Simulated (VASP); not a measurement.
# VF2 (Fd-3m) in VASP: single point with PBE

Aim: the single point of VF2 with PBE.

Program: VASP 6.6.1. These are calculated values, not measurements. Logs are shortened: lines on timing, memory, paths and dates and some standing lists are left out, and cuts for length are marked.

### 1 The cell of the first run

Symmetry: Fd-3m, No. 227, cubic system. Conventional cell: a = 9.170 Å, b = 9.170 Å, c = 9.170 Å, α = 90.00°, β = 90.00°, γ = 90.00°. V (site symmetry -43m) has 4 F at 1.99 Å within 2.6 Å. Within 2.6 Å of F (site symmetry -3m) lie 2 V at 1.99 Å.

The cell was generated, and may not be a known phase.

### 2 Single point, PBE, collinear spin, ferromagnetic start

Contents of INCAR:

```
SYSTEM = VF2
PREC     = Accurate       ! precision mode
ENCUT    = 600            ! plane-wave cutoff, eV
EDIFF    = 1E-6           ! SCF threshold, eV
ISMEAR   = 0              ! smearing method
SIGMA    = 0.1            ! smearing width, eV
LREAL    = .False.        ! projectors in reciprocal space
LASPH    = .True.         ! aspherical terms in the spheres
NELM     = 200            ! most SCF steps
ALGO     = Normal         ! electronic algorithm
ISIF     = 2              ! what is computed and relaxed
LWAVE    = .False.        ! write WAVECAR
LCHARG   = .True.         ! write CHGCAR
ISPIN    = 2              ! spin polarisation
MAGMOM   = 2 2 0 0 0 0    ! initial moments
LORBIT   = 11             ! projections on sites
LMAXMIX  = 4              ! l up to which the mixer works
GGA      = PE             ! functional
LELF     = .True.         ! ELF
LVHAR    = .True.       
NBANDS   = 40             ! bands
GGA_COMPAT= .False.
```

Contents of KPOINTS:

```
regular mesh
0
Gamma
  4 4 4
  0 0 0
```

Contents of POSCAR:

```
VF2
1.0
    0.0000000000      4.5852247000      4.5852247000
    4.5852247000      0.0000000000      4.5852247000
    4.5852247000      4.5852247000      0.0000000000
V F
2 4
Direct
    0.5000000000      0.5000000000      0.5000000000
    0.7500000000      0.7500000000      0.7500000000
    0.1250000000      0.6250000000      0.6250000000
    0.6250000000      0.1250000000      0.6250000000
    0.6250000000      0.6250000000      0.1250000000
    0.6250000000      0.6250000000      0.6250000000
```

Potentials or basis: VASP PAW PBE potentials, release 64 (V_sv, F).

On the command line:

```
> cat potpaw_PBE.64/V_sv/POTCAR potpaw_PBE.64/F/POTCAR > POTCAR
> mpirun -np 1 vasp_std > vasp.out
```

OUTCAR:

```text
SYSTEM = VF2
   PREC = Accurate
   ENCUT = 600
   EDIFF = 1E-6
   ISMEAR = 0
   LREAL = .False.
   LASPH = .True.
   NELM = 200
   ISIF = 2
   ISPIN = 2
   LORBIT = 11
   GGA = PE

 ion  position               nearest neighbor table
   1  0.500  0.500  0.500-   3 1.99   4 1.99   5 1.99   6 1.99
   2  0.750  0.750  0.750-   3 1.99   4 1.99   5 1.99   6 1.99
   3  0.125  0.625  0.625-   1 1.99   2 1.99
   4  0.625  0.125  0.625-   1 1.99   2 1.99
   5  0.625  0.625  0.125-   1 1.99   2 1.99
   6  0.625  0.625  0.625-   1 1.99   2 1.99

  LATTYP: Found a face centered cubic cell.
 ALAT       =     9.1704494000

  Lattice vectors:

 A1 = (   0.0000000000,   4.5852247000,   4.5852247000)
 A2 = (   4.5852247000,   0.0000000000,   4.5852247000)
 A3 = (   4.5852247000,   4.5852247000,   0.0000000000)

Analysis of symmetry for initial positions (statically):
=====================================================================
 Subroutine PRICEL returns:
 Original cell was already a primitive cell.

 Routine SETGRP: Setting up the symmetry group for a
 face centered cubic supercell.

 Subroutine GETGRP returns: Found 48 space group operations
 (whereof 24 operations were pure point group operations)
 out of a pool of 48 trial point group operations.

The static configuration has the point symmetry T_d .
 The point group associated with its full space group is O_h .

Analysis of symmetry for dynamics (positions and initial velocities):
=====================================================================
 Subroutine PRICEL returns:
 Original cell was already a primitive cell.

 Routine SETGRP: Setting up the symmetry group for a
 face centered cubic supercell.

 Subroutine GETGRP returns: Found 48 space group operations
 (whereof 24 operations were pure point group operations)
 out of a pool of 48 trial point group operations.

The dynamic configuration has the point symmetry T_d .
 The point group associated with its full space group is O_h .

Analysis of structural, dynamic, and magnetic symmetry:
=====================================================================
 Subroutine PRICEL returns:
 Original cell was already a primitive cell.

 Routine SETGRP: Setting up the symmetry group for a
 face centered cubic supercell.

 Subroutine GETGRP returns: Found 48 space group operations
 (whereof 24 operations were pure point group operations)
 out of a pool of 48 trial point group operations.

The overall configuration has the point symmetry T_d .
 The point group associated with its full space group is O_h .

 Subroutine INISYM returns: Found 48 space group operations
 (whereof 24 operations are pure point group operations),
 and found     1 'primitive' translations

----------------------------------------------------------------------------------------

                                     Primitive cell

  volume of cell :     192.8021

  direct lattice vectors                    reciprocal lattice vectors
     0.000000000  4.585224700  4.585224700    -0.109045910  0.109045910  0.109045910
     4.585224700  0.000000000  4.585224700     0.109045910 -0.109045910  0.109045910
     4.585224700  4.585224700  0.000000000     0.109045910  0.109045910 -0.109045910

  length of vectors
     6.484486957  6.484486957  6.484486957     0.188873056  0.188873056  0.188873056

  position of ions in fractional coordinates (direct lattice)
     0.500000000  0.500000000  0.500000000
     0.750000000  0.750000000  0.750000000
     0.125000000  0.625000000  0.625000000
     0.625000000  0.125000000  0.625000000
     0.625000000  0.625000000  0.125000000
     0.625000000  0.625000000  0.625000000

  ion indices of the primitive-cell ions
   primitive index   ion index
                 1           1
                 2           2
                 3           3
                 4           4
                 5           5
                 6           6

----------------------------------------------------------------------------------------

 KPOINTS: regular mesh

Automatic generation of k-mesh.
 Grid dimensions read from file:
 generate k-points for:    4    4    4

[... 26 lines left out ...]
  0.500000  0.500000  0.000000      3.000000
 -0.250000  0.500000  0.250000      6.000000
   k-points           NKPTS =      8   k-points in BZ     NKDIM =      8   number of bands    NBANDS=     40
   number of dos      NEDOS =    301   number of ions     NIONS =      6
   total plane-waves  NPLWV = 157464
   dimension x,y,z NGX =    54 NGY =   54 NGZ =   54
   dimension x,y,z NGXF=   108 NGYF=  108 NGZF=  108
   ions per type =               2   4
   NGX,Y,Z   is equivalent  to a cutoff of  13.84, 13.84, 13.84 a.u.
   NGXF,Y,Z  is equivalent  to a cutoff of  27.69, 27.69, 27.69 a.u.
 SYSTEM =  VF2
   PREC   = accura    normal or accurate (medium, high low for compatibility)
   ISTART =      0    job   : 0-new  1-cont  2-samecut
   ICHARG =      2    charge: 1-file 2-atom 10-const
   ISPIN  =      2    spin polarized calculation?
   LNONCOLLINEAR =      F non collinear calculations
   LSORBIT =      F    spin-orbit coupling
   LASPH  =      T    aspherical Exc in radial PAW
   ENCUT  =  600.0 eV  44.10 Ry    6.64 a.u.  12.95 12.95 12.95*2*pi/ulx,y,z
   NELM   =    200;   NELMIN=  2; NELMDL= -5     # of ELM steps
   EDIFF  = 0.1E-05   stopping-criterion for ELM
   LREAL  =      F    real-space projection
   EDIFFG = 0.1E-04   stopping-criterion for IOM
   NSW    =      0    number of steps for IOM
   IBRION =     -1    ionic relax: 0-MD 1-quasi-New 2-CG
   NFREE  =      0    steps in history (QN), initial steepest desc. (CG)
   ISIF   =      2    stress and relaxation
   ISYM   =      2    0-nonsym 1-usesym 2-fastsym
   POTIM  = 0.5000    time-step for ionic-motion
   TEBEG  =    0.0;   TEEND  =   0.0 temperature during run
   PSTRESS=    0.0 pullay stress
   NELECT =      54.0000    total number of electrons
   NUPDOWN=      -1.0000    fix difference up-down
   EMIN   =  10.00;   EMAX   =-10.00  energy-range for DOS
   EFERMI =   0.00;   METHOD = LEGACY
   ISMEAR =     0;   SIGMA  =   0.10  broadening in eV -4-tet -1-fermi 0-gaus
   EFERMI_NEDOS =   21; number of points for ismear=-14 and -15
   IALGO  =     38    algorithm
   IMIX   =      4    mixing-type and parameters
     AMIX     =   0.40;   BMIX     =  1.00
     AMIX_MAG =   1.60;   BMIX_MAG =  1.00
  volume/ion in A,a.u.               =      32.13       216.85
  Fermi-wavevector in a.u.,A,eV,Ry     =   1.071113  2.024111 15.609746  1.147284
  Thomas-Fermi vector in A             =   2.206844
   LORBIT       =     11    0 simple, 1 ext, 2 COOP (PROOUT), +10 PAW based schemes
   GGA     = PE    functional components
   LHFCALC =     F    Hartree Fock is set to
   AEXX    =    0.0000 exact exchange contribution
   IVDW    =     0    specifies the selected vdW correction
   LEPSILON=     F    determine dielectric tensor
   LRPA    =     F    only Hartree local field effects (RPA)
 spin polarized calculation
 Gauss-broadening in eV      SIGMA  =   0.10
  energy-cutoff  :      600.00
  volume of cell :      192.80
 maximum number of plane-waves:      6476
 NGX is ok and might be reduce to    54
   NGX = 25   NGY = 25   NGZ = 25

 number of electron      54.0000018 magnetization       5.9999854

 Free energy of the ion-electron system (eV)
  ---------------------------------------------------
  ext. energy  EPLUGINS =         0.00000000
  ---------------------------------------------------
  free energy    TOTEN  =       -37.56152457 eV

  energy without entropy =      -37.52338254  energy(sigma->0) =      -37.54245356

 E-fermi :   0.7749     XC(G=0):  -5.4504

 val. band max:        0.7690899299   @ k =   0.5000   0.5000   0.0000
 cond. band min:       0.7978942136   @ k =  -0.2500   0.5000   0.2500
 fundamental gap:      0.0288042837
 Fermi energy:         0.7749081982

 spin component 1

 k-point     1 :       0.0000    0.0000    0.0000
  band No.  band energies     occupation
      1     -64.8371      1.00000
      2     -64.8356      1.00000
      3     -38.8117      1.00000
      4     -38.8117      1.00000
      5     -38.8117      1.00000
      6     -38.7789      1.00000
[... 325 lines left out ...]
     38       3.6120      0.00000
     39       6.9227      0.00000
 Fermi energy:         0.7749081982

 spin component 2

 k-point     1 :       0.0000    0.0000    0.0000
  band No.  band energies     occupation
      1     -62.1132      1.00000
      2     -62.1113      1.00000
      3     -36.1438      1.00000
      4     -36.1438      1.00000
      5     -36.1438      1.00000
      6     -36.0924      1.00000
[... 325 lines left out ...]
     38       4.0476      0.00000
     39       7.2824      0.00000
 [bands above 39 left out]

------------------------ aborting loop because EDIFF is reached ----------------------------------------

  FORCE on cell =-STRESS in cart. coord.  units (eV):
  Direction    XX          YY          ZZ          XY          YZ          ZX
  --------------------------------------------------------------------------------------
  -------------------------------------------------------------------------------------
  Total        0.5461509      0.5461509      0.5461509      0.0000000     -0.0000000      0.0000000
  in kB        4.5384900      4.5384900      4.5384900      0.0000000     -0.0000000      0.0000000
  external PRESSURE =       4.5384900 kB  Pullay stress =       0.0000000 kB

 VOLUME and BASIS-vectors are now :
 -----------------------------------------------------------------------------
  energy-cutoff  :      600.00
  volume of cell :      192.80
      direct lattice vectors                 reciprocal lattice vectors
     0.000000000  4.585224700  4.585224700    -0.109045910  0.109045910  0.109045910
     4.585224700  0.000000000  4.585224700     0.109045910 -0.109045910  0.109045910
     4.585224700  4.585224700  0.000000000     0.109045910  0.109045910 -0.109045910

 POSITION                                       TOTAL-FORCE (eV/Angst)
 -----------------------------------------------------------------------------------
      4.58522      4.58522      4.58522         0.000000      0.000000     -0.000000
      6.87784      6.87784      6.87784        -0.000000     -0.000000      0.000000
      5.73153      3.43892      3.43892        -0.000000      0.000000      0.000000
      3.43892      5.73153      3.43892        -0.000000      0.000000      0.000000
      3.43892      3.43892      5.73153        -0.000000      0.000000      0.000000
      5.73153      5.73153      5.73153        -0.000000      0.000000      0.000000
 -----------------------------------------------------------------------------------
    total drift:                                0.000000      0.000000      0.000000

  FREE ENERGIE OF THE ION-ELECTRON SYSTEM (eV)
  ---------------------------------------------------
  free  energy   TOTEN  =       -37.5615245714 eV

  energy  without entropy=      -37.5233825398  energy(sigma->0) =      -37.54245356

 total charge

# of ion       s       p       d       tot
------------------------------------------
    1        2.130   6.105   3.152  11.387
    2        2.130   6.105   3.152  11.387
    3        1.729   4.367   0.000   6.096
    4        1.729   4.367   0.000   6.096
    5        1.729   4.367   0.000   6.096
    6        1.729   4.367   0.000   6.096
--------------------------------------------------
tot         11.177  29.677   6.304  47.158

 magnetization (x)

# of ion       s       p       d       tot
------------------------------------------
    1        0.014   0.017   2.662   2.693
    2        0.014   0.017   2.662   2.693
    3        0.002   0.006   0.000   0.008
    4        0.002   0.006   0.000   0.008
    5        0.002   0.006   0.000   0.008
    6        0.002   0.006   0.000   0.008
--------------------------------------------------
tot          0.036   0.059   5.323   5.418
```

Wall time 3.3 min (1 thread of Intel Xeon Platinum 8375C at 2.90GHz (Ice Lake), shared host); peak memory 0.55 GiB.

What came out:

- Free energy: -37.5615 eV
- Pressure: 0.5 GPa
- Band gap on the k mesh: zero (filled and empty bands overlap)
- Net moment: 6.00 μB per cell
- Site moments: V +2.69; F +0.01 μB
- Valence electrons inside the program's atomic spheres: V 11.39; F 6.10

Caveat: semilocal functionals often make such compounds metallic where correlation or magnetic order opens a gap, which also shifts bond lengths. With open d or f shells a metallic result of PBE can be an artefact of self-interaction; +U or a hybrid may open a gap.

The gap in the log of VASP goes by the Fermi energy; the results here count the filled bands.